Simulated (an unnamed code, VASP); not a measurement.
# SnO in two plane-wave programs

One calculation is typed for both programs; each brings its own data sets and cutoff. How far apart do they land? The cell is generated by rule, not measured, and may not be a known phase. The cell is taken from a series of runs on this material, whose earlier steps may have relaxed or scaled it; both programs get it as it stands.

Program: the unnamed code. Level of theory: plane waves, with VASP 6.6.1 beside it; single point at PBEsol. Results are calculated unless marked as measured.

The structure was built from a prototype and need not be the compound's stable phase.

## (1) Starting point

It takes space group R3m (No. 160, trigonal). Conventional cell: a = 4.357 Å, b = 4.357 Å, c = 5.336 Å, α = 90.00°, β = 90.00°, γ = 120.00°. Nearest to Sn lie 4 O at 1.99 to 2.52 Å. O has 4 Sn at 1.99 to 2.52 Å nearest. Farther neighbours and most contacts between anions are not listed.

## (2) the unnamed code: single point, PBEsol

The unnamed code runs on its default PAW (the set named soft_2) files.

A single point gives forces, pressure and levels at one fixed geometry, so differences don't come from the geometry; what else differs is listed under the comparison.

Input file input.yaml:

```yaml
crystal:
  lattice:
    - [3.0805550157, 0.0, 0.0]
    - [0.0, 3.0805550157, 0.0]
    - [0.0, 0.0, 3.0805550157]
  atoms:
    - { symbol: Sn, position: [0.0151553925, -0.0151553925, -0.0151553925] }
    - { symbol: O, position: [0.3875494319, 0.6124505681, 0.6124505681] }
kpoints:
  mp_grid: { grid: [12, 12, 12] }
hamiltonian:
  xc: pbesol
scf:
  occupations: { method: methfessel_paxton, width: 0.15 }
output:
  forces: true
  stress: true
  eigenvalues: true
```

Started as:

```console
> dft run input.yaml --threads 4 --pin off --max-ram 7168MiB --backend cpu --events-out ev --progress --plain --runs-dir out
```

Numbers of over 12 decimals in the logs are rounded to 6 here.

The log of the run:

```text
Engine: dft, aarch64-unknown-linux-gnu
Pseudopotentials: kind: paw
Pseudopotential: Sn, paw, valence charge 14, recommended cutoff 420 eV (normal), Sn.paw
Pseudopotential: O, paw, valence charge 6, recommended cutoff 420 eV (normal), O.paw
Functional definition: PBEsol
  exchange = pbesol_x
  correlation = pbesol_c
Crystal: 2 atoms, lattice volume = 29.234 Å³
Basis set: ecut = 420 eV, 587 PW (Γ), exchange–correlation on 48×48×48 points (8 copies of the dense FFT grid, shifted against one another)
Bands: 14, of which v1, the nominal top of the filled ones, is band 10 counted from 1 (9 counted from 0)
Symmetry: 6 space group operations
Space group: R3m (ITA 160), of the structure as read, at distance tolerance 3.1e-5 Å
k-points: 189 of 1728 (time reversal used)
Non-local potential: Sn, projectors of the file, l = 0: 2, l = 1: 2, l = 2: 2, l = 3: 2
Non-local potential: O, projectors of the file, l = 0: 2, l = 1: 2, l = 2: 1
PAW form: soft (Blöchl's): semilocal exchange-correlation on the pseudo side does not see the compensation charge
PAW frozen core: Sn, regenerated for the run's functional, and the local potential with it (the file was generated under x = pbe(κ = 0.804, μ = 0.219515), c = pbe(β = 0.066725))
PAW frozen core: O, regenerated for the run's functional, and the local potential with it (the file was generated under x = pbe(κ = 0.804, μ = 0.219515), c = pbe(β = 0.066725))
PAW one-centre angular grid: Sn, 590 points (default); XC on 64 Gauss nodes
PAW one-centre angular grid: O, 110 points (default); XC on 64 Gauss nodes
Initial density: superposition of atomic densities (neutral atoms: chi_scale 0, normalization atom), corrected by the library's trained network
Initial wavefunctions: pseudopotential atomic-orbital guess
Functional: x = pbesol(κ = 0.804, μ = 0.123457), c = pbesol(β = 0.046)
SCF iter   1: F=—  HF=-6509.591584 eV  |F-HF|=—  |Δ(HF+E_count)|=         —  Δρ=1.48e-2  dr2=5.55e-2  ethr=1.77e-3  ⟨swp⟩=5.0  Hψ=13991  notcnv=0
preconditioner: auto → none  [insulator: Δε(μ)=0.768 eV  Ē_g=20.631 eV  σ=0.150 eV  W_gap=1.00  n_scr=6 (ndim 8)  ℏωp=30.7 eV  f_vac=0.000  D(μ)=-0.00/eV (n_scr^D=0)  ε∞_Penn≈3.2]
SCF iter   2: F=—  HF=-6509.579258 eV  |F-HF|=—  |Δ(HF+E_count)|=   1.23e-2  S|Δr|=    0.00e0  Δρ=4.64e-3  dr2=6.71e-3  ethr=2.77e-4  ⟨swp⟩=1.1  Hψ=4188  notcnv=0
SCF iter   3: F=—  HF=-6509.577883 eV  |F-HF|=—  |Δ(HF+E_count)|=   1.38e-3  S|Δr|=    0.00e0  Δρ=6.53e-4  dr2=1.16e-4  ethr=3.36e-5  ⟨swp⟩=2.0  Hψ=3038  notcnv=0
SCF iter   4: F=—  HF=-6509.577874 eV  |F-HF|=—  |Δ(HF+E_count)|=   8.99e-6  S|Δr|=    0.00e0  Δρ=1.58e-4  dr2=4.83e-6  ethr=5.81e-7  ⟨swp⟩=2.8  Hψ=4568  notcnv=0
SCF iter   5: F=—  HF=-6509.577869 eV  |F-HF|=—  |Δ(HF+E_count)|=   5.00e-6  S|Δr|=    0.00e0  Δρ=3.06e-5  dr2=1.23e-7  ethr=2.42e-8  ⟨swp⟩=2.0  Hψ=4372  notcnv=0
SCF iter   6: F=-6509.577869 eV  HF=-6509.577869 eV  |F-HF|=1.01e-8  |Δ(HF+E_count)|=   1.00e-7  S|Δr|=    0.00e0  Δρ=7.81e-6  dr2=5.54e-9  ethr=5.00e-10  ⟨swp⟩=5.1  Hψ=11435  notcnv=0
SCF 1 converged in 6 iterations: F = -6509.577869 eV  dr2 = 5.54e-9
  greatest PAW one-centre occupation: 0.993 electrons in one spin orbital (limit 2), on the Sn atom at site 0 (counted from 0), in its partial waves of l = 2
SCF converged after 6 iterations
Stability not checked: this state was not tested for a lower state beside it, because cold or Methfessel-Paxton smearing, or corrected tetrahedra, fill the levels in a way that the test cannot read (fill_not_monotonic; see scf.lower_state_search)
Free energy (F): -6509.577869 eV
Harris-Foulkes:  -6509.577869 eV  (|F-HF|=1.01e-8)
Internal energy: -6509.577875 eV  (E = F + TS)
E sigma→0 (E₀):  -6509.577871 eV
Entropy (-TS):   0.000005 eV (0.003 meV/atom)
Fermi energy:    12.067111 eV
Step filling:    the computed levels leave a gap of 0.7813 eV = 5.2 smearing widths at the electron count; against every level under it full and every level over it empty, smearing changes F+E_penalty+E_count by +3.52e-4 meV and its σ→0 estimate by -9.95e-4 meV
--- Per-component energies (eV) ---
  E_band       = -43.572122
  E_kinetic    = 363.107226
  E_local      = -980.616025  (includes V_loc(G=0)·N_el)
  E_nonlocal   = 18.017061
  E_hartree    = 567.721074
  E_xc         = -453.928951
  E_vxc        = -192.559144  (∫ρ·V_xc dr)
  E_paw        = -4215.320288  (= ΣΔE_a)
  E_vpaw       = -386.965835  (= ΣTr[D̂ρ^β])
  E_aug_tail   = 0.002356  (compensation charges beyond the density's cutoff)
  E_ewald      = -1808.880455
  E_core_change = 0.320128  (= ΣΔE_core)
  E_smearing   = 0.000005  (= −TS)
  E_closure    = 0.000000  (closes the sum)
  Σ components = -6509.577869   (vs F -6509.577869, Δ=0.00e0)
--- Forces (eV/Å), atoms counted from 1 ---
  atom   1  Sn    -0.44288350     0.44288350     0.44288350
  atom   2  O      0.44289035    -0.44289035    -0.44289035
  max |Σ_I F_I| component: 6.85e-6 eV/Å
--- Stress (GPa, compression-positive) ---
       12.467687      -6.108842      -6.108842
       -6.108842      12.467687       6.108842
       -6.108842       6.108842      12.467687
  P = ⅓ Tr σ = 12.4677 GPa (124.677 kbar)
--- Band table (eV; the first three rows and the last of 189) ---
  k-point 0: bands = [... 6 lower, 4.9978, 8.4005, 8.9677, 8.9677, 17.5531, 17.5531, 22.6029, 22.8120]
  k-point 1: bands = [... 6 lower, 4.8584, 8.4396, 8.9909, 9.0119, 17.3458, 17.6493, 21.8745, 22.7949]
  k-point 2: bands = [... 6 lower, 4.4743, 8.5386, 9.0534, 9.1789, 16.6376, 17.9293, 21.4902, 22.7402]
  k-point 188: bands = [... 6 lower, 6.4703, 7.4421, 7.4421, 11.2159, 12.7366, 12.7366, 14.6590, 23.1909]
```

It took 1.6 s on 4 threads of Arm Neoverse V2, shared host.

The run ends at a pressure of 12.47 GPa, with forces up to 0.77 eV/Å.

## (3) VASP: single point, PBEsol

The same cell, functional, mesh and smearing now go to VASP, with its own data sets and cutoff.

Lines of VASP's logs that name or quote its potential files are left out.

Input file INCAR:

```
SYSTEM = SnO
PREC = Accurate
ENCUT = 600
EDIFF = 1E-06
NELM = 120
ISMEAR = 1
SIGMA = 0.15
LREAL = .FALSE.
ALGO = Normal
GGA = PS
NBANDS = 16
LORBIT = 11
LWAVE = .FALSE.
LCHARG = .FALSE.
ISIF = 2
LASPH = .TRUE.
GGA_COMPAT = .FALSE.
EFERMI = MIDGAP
```

Input file POSCAR:

```
SnO
1.0
    3.0805550157      0.0000000000      0.0000000000
    0.0000000000      3.0805550157      0.0000000000
    0.0000000000      0.0000000000      3.0805550157
Sn O
1 1
Direct
    0.0151553925      0.9848446075      0.9848446075
    0.3875494319      0.6124505681      0.6124505681
```

Input file KPOINTS:

```
Automatic mesh
0
Gamma
12 12 12
0 0 0
```

PAW data sets: Sn_d and O (PBE family, release 64).

Started as:

```console
> mpirun -np 1 vasp_std
```

The log of the run:

```text
[banner, memory and clock lines left out]
running    1 mpi-ranks, on    1 nodes
 distrk:  each k-point on    1 cores,    1 groups
 distr:  one band on    1 cores,    1 groups

 POSCAR found type information on POSCAR SnO
 POSCAR found :  2 types and       2 ions
|                                                                             |
|               ----> ADVICE to this user running VASP <----                  |
|                                                                             |
|     You enforced a specific xc type in the INCAR file but a different       |
|     [... a line on the potential file left out ...]
|     I HOPE YOU KNOW WHAT YOU ARE DOING!                                     |
|                                                                             |

 LDA part: xc-table for (Slater+PW92), standard interpolation
 POSCAR, INCAR and KPOINTS ok, starting setup
 FFT: planning ... GRIDC
 FFT: planning ... GRID_SOFT
 FFT: planning ... GRID
 WAVECAR not read
 entering main loop
       N       E                     dE             d eps       ncg     rms          rms(c)
DAV:   1     0.151355687455E+03    0.15136E+03   -0.11452E+04  6280   0.215E+03
DAV:   2    -0.291384507521E+00   -0.15165E+03   -0.14535E+03  6856   0.445E+02
DAV:   3    -0.123317828890E+02   -0.12040E+02   -0.11986E+02  7064   0.107E+02
DAV:   4    -0.125644755380E+02   -0.23269E+00   -0.23266E+00  7096   0.157E+01
DAV:   5    -0.125711710843E+02   -0.66955E-02   -0.66955E-02  7808   0.254E+00    0.762E+00
DAV:   6    -0.111103902031E+02    0.14608E+01   -0.82331E+00  8152   0.417E+01    0.397E+00
DAV:   7    -0.109983702276E+02    0.11202E+00   -0.84966E-01  6640   0.777E+00    0.155E+00
DAV:   8    -0.109781631527E+02    0.20207E-01   -0.12864E-01  6568   0.368E+00    0.362E-01
DAV:   9    -0.109763439553E+02    0.18192E-02   -0.11068E-02  9232   0.107E+00    0.132E-01
DAV:  10    -0.109764747564E+02   -0.13080E-03   -0.12976E-03  7520   0.463E-01    0.292E-02
DAV:  11    -0.109764502732E+02    0.24483E-04   -0.14623E-04  9624   0.186E-01    0.151E-02
DAV:  12    -0.109764498610E+02    0.41225E-06   -0.17205E-05  7072   0.384E-02    0.698E-03
DAV:  13    -0.109764496095E+02    0.25154E-06   -0.97465E-07  3656   0.115E-02
   1 F= -.10976450E+02 E0= -.10976491E+02  d E =0.125572E-03
```

From OUTCAR (step 3):

```text
ion  position               nearest neighbor table
   1  0.015  0.985  0.985-   2 1.99   2 2.52   2 2.52   2 2.52
   2  0.388  0.612  0.612-   1 1.99   1 2.52   1 2.52   1 2.52

  LATTYP: Found a simple cubic cell.
 ALAT       =     3.0805550157

 Subroutine GETGRP returns: Found  6 space group operations
 (whereof  6 operations were pure point group operations)

The static configuration has the point symmetry C_3v.

 Found    189 irreducible k-points:

   k-points           NKPTS =    189   k-points in BZ     NKDIM =    189   number of bands    NBANDS=     16

   dimension x,y,z NGX =    28 NGY =   28 NGZ =   28
   dimension x,y,z NGXF=    56 NGYF=   56 NGZF=   56

   ENCUT  =  600.0 eV  44.10 Ry    6.64 a.u.   6.15  6.15  6.15*2*pi/ulx,y,z

   NELECT =      20.0000    total number of electrons

 k-points in reciprocal lattice and weights: Automatic mesh
   0.00000000  0.00000000  0.00000000       0.001
   0.08333333  0.00000000  0.00000000       0.003
   0.16666667  0.00000000  0.00000000       0.003
   0.25000000  0.00000000  0.00000000       0.003
   0.33333333  0.00000000  0.00000000       0.003
   0.41666667  0.00000000  0.00000000       0.003
   0.50000000  0.00000000  0.00000000       0.002
   0.08333333  0.08333333  0.00000000       0.003
   0.00000000  0.08333333  0.08333333       0.003
[...]
0.50000000  0.50000000  0.41666667       0.003
   0.50000000  0.50000000  0.50000000       0.001

 average (electrostatic) potential at core
       1 -97.9628       2 -66.6588

 E-fermi :   8.9963

 k-point     1 :       0.0000    0.0000    0.0000
  band No.  band energies     occupation
    ...
      6     -10.4368      2.00000
      7       1.6316      2.00000
      8       5.0255      2.00000
      9       5.5937      2.00000
     10       5.5937      2.00000
     11      14.1703      0.00000
     12      14.1703      0.00000
     13      19.2291      0.00000
     14      19.4614      0.00000
     15      19.4614      0.00000
    ...

 k-point     2 :       0.0833    0.0000    0.0000
  band No.  band energies     occupation
    ...
      6     -10.3851      2.00000
      7       1.4914      2.00000
      8       5.0650      2.00000
      9       5.6163      2.00000
     10       5.6372      2.00000
     11      13.9645      0.00000
     12      14.2663      0.00000
     13      18.5062      0.00000
     14      19.4437      0.00000
     15      20.2792      0.00000
    ...

 k-point     3 :       0.1667    0.0000    0.0000
  band No.  band energies     occupation
    ...
      6     -10.2398      2.00000
      7       1.1057      2.00000
      8       5.1659      2.00000
      9       5.6791      2.00000
     10       5.8038      2.00000
     11      13.2603      0.00000
     12      14.5466      0.00000
     13      18.1176      0.00000
     14      19.3881      0.00000
     15      21.0557      0.00000
    ...

  Total        2.2984007      2.2984007      2.2984007     -1.1492142      1.1492142     -1.1492142
  in kB      125.9648638    125.9648638    125.9648638    -62.9831927     62.9831927    -62.9831927
  external PRESSURE =     125.9648638 kB  Pullay stress =       0.0000000 kB

  energy-cutoff  :      600.00
  volume of cell :       29.23
      direct lattice vectors                 reciprocal lattice vectors
     3.080555016  0.000000000  0.000000000     0.324616829  0.000000000  0.000000000
     0.000000000  3.080555016  0.000000000     0.000000000  0.324616829  0.000000000
     0.000000000  0.000000000  3.080555016     0.000000000  0.000000000  0.324616829

 POSITION                                       TOTAL-FORCE (eV/Angst)
 -----------------------------------------------------------------------------------
      0.04669      3.03387      3.03387        -0.481887      0.481887      0.481887
      1.19387      1.88669      1.88669         0.481887     -0.481887     -0.481887
 -----------------------------------------------------------------------------------
    total drift:                                0.000035     -0.000035     -0.000035

  FREE ENERGIE OF THE ION-ELECTRON SYSTEM (eV)
  ---------------------------------------------------
  free  energy   TOTEN  =       -10.9764496095 eV

  energy  without entropy=      -10.9765751817  energy(sigma->0) =      -10.97649147

 total charge
# of ion       s       p       d       tot
------------------------------------------
    1        1.328   0.838  10.091  12.257
    2        1.585   3.356   0.000   4.941
--------------------------------------------------
tot          2.913   4.194  10.091  17.198

[... 3 further parts left out ...]
```

The gap is read on the k-mesh alone, so it is an upper bound where the band edges lie off the mesh. The PAW data sets were made with PBE, which is usual practice but a small mismatch for other functionals. Methfessel-Paxton smearing is not meant for a cell with a gap.

## (4) Differences

Known differences besides the PAW data sets themselves: the cutoff is 420 eV in the unnamed code and 600 eV in VASP; the unnamed code makes its cores anew for this functional, VASP keeps those of its PBE data sets. Total energies have different zeros and are not compared.

Both answers:

```csv
quantity,unnamed code,VASP,difference
pressure (GPa),12.47,12.60,-0.13
gap on the k mesh (eV),0.781,0.789,-0.008
```

Forces (eV/Å; atoms numbered as in POSCAR):

```csv
atom,"unnamed code x, y, z","VASP x, y, z"
Sn1,"-0.443, 0.443, 0.443","-0.482, 0.482, 0.482"
O2,"0.443, -0.443, -0.443","0.482, -0.482, -0.482"
```

The forces differ by 39 meV/Å r.m.s., which is 8.1 % of the r.m.s. force of 0.48 eV/Å (both taken over all components).

## (5) VASP: single point, PBEsol

A single point gives forces, pressure and levels at one fixed geometry, so differences don't come from the geometry; what else differs is listed under the comparison.

INCAR: that of step 3 with these lines changed.

```diff
@@ -17,2 +17 @@
 GGA_COMPAT = .FALSE.
-EFERMI = MIDGAP
```

Input file POSCAR:

```
SnO
1.0
    3.0805550157      0.0000000000      0.0000000000
    0.0000000000      3.0805550157      0.0000000000
    0.0000000000      0.0000000000      3.0805550157
Sn O
1 1
Direct
    0.0000000000      0.0017499940      0.0000000000
    0.5000000000      0.4870153268      0.5000000000
```

KPOINTS is that of step 3.

Started as:

```console
> mpirun -np 1 vasp_std
```

The log of the run:

```text
[banner, memory and clock lines left out]
running    1 mpi-ranks, on    1 nodes
[...]
[... a notice as in an earlier step ...]

 LDA part: xc-table for (Slater+PW92), standard interpolation
 POSCAR, INCAR and KPOINTS ok, starting setup
[...]
entering main loop
       N       E                     dE             d eps       ncg     rms          rms(c)
DAV:   1     0.148106811200E+03    0.14811E+03   -0.11391E+04  6528   0.214E+03
DAV:   2    -0.252352208640E+00   -0.14836E+03   -0.14256E+03  7224   0.445E+02
DAV:   3    -0.120182328571E+02   -0.11766E+02   -0.11704E+02  7144   0.103E+02
DAV:   4    -0.122436861211E+02   -0.22545E+00   -0.22541E+00  7640   0.152E+01
[...]
DAV:  11    -0.106401394738E+02    0.17265E-05   -0.11977E-04  8032   0.183E-01    0.230E-02
DAV:  12    -0.106401297679E+02    0.97059E-05   -0.23095E-05  7832   0.673E-02    0.236E-03
DAV:  13    -0.106401298833E+02   -0.11542E-06   -0.14369E-06  4880   0.113E-02
   1 F= -.10640130E+02 E0= -.10640081E+02  d E =-.147933E-03
```

OUTCAR, selected parts (step 5):

```text
  Total       -0.0084408      0.0011621     -0.0084408     -0.0000000     -0.0000000      0.0000000
  in kB       -0.4626031      0.0636872     -0.4626031     -0.0000000     -0.0000000      0.0000000
  external PRESSURE =      -0.2871730 kB  Pullay stress =       0.0000000 kB

 POSITION                                       TOTAL-FORCE (eV/Angst)
 -----------------------------------------------------------------------------------
      0.00000      0.00539      0.00000         0.000000      0.165465      0.000000
      1.54028      1.50028      1.54028        -0.000000     -0.165465     -0.000000
 -----------------------------------------------------------------------------------
    total drift:                               -0.000000      0.000259      0.000001

  FREE ENERGIE OF THE ION-ELECTRON SYSTEM (eV)
  ---------------------------------------------------
  free  energy   TOTEN  =       -10.6401298833 eV

  energy  without entropy=      -10.6399819507  energy(sigma->0) =      -10.64008057

[... 1 part as in an earlier step ...]

[... 2 further parts left out ...]
[key lines of the parts left out:]
E-fermi :   8.6558
```

The run ends at a pressure of -0.03 GPa, with forces up to 0.17 eV/Å.

[end of part 1 of 2]

[Lines on the potential files, build, host, timing and source positions are cut from VASP's logs without a mark.]

[Logs are printed without paths, hosts, clocks, repeated set-up lines and the standing remarks that a program may print on its own settings, such as how far it seeks lower states.]

[Hosts, paths, dates, database ids (printed as entryN), source tags and the programs' standing remarks are cut or masked in the printed files.]
